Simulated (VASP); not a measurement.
Here is the system:

```yaml
crystal:
  lattice:
    - [0.00000, 2.96793, 2.96793]
    - [2.96793, 0.00000, 2.96793]
    - [2.96793, 2.96793, 0.00000]
  atoms:
    - { symbol: Hg, position: [0.00000, 0.00000, 0.00000] }
    - { symbol: S, position: [0.25000, 0.25000, 0.25000] }
```

Calculation: r2SCAN meta-GGA with spin-orbit coupling, VASP's PBE PAW potentials (set 64) (plane waves; VASP 6.6.1). Numerical set-up: 400 eV cut-off, 10×10×10 Γ-centred mesh, Gaussian smearing of 0.050 eV, potentials Hg S.

### Question
Estimate the energy per atom (σ→0), band gap (over mesh and band path) with the smallest direct gap where there is one.

### Answer

* **band gap (over mesh and band path)**: 0.09 eV
* **smallest direct gap (over mesh and band path)**: 0.11 eV
* **energy per atom (σ→0)**: -29.005 eV/atom

Only differences to runs with the same potentials and settings are physical.

The compound is HgS in the zinc blende structure, metacinnabar; cinnabar is the stable form. It was relaxed first.
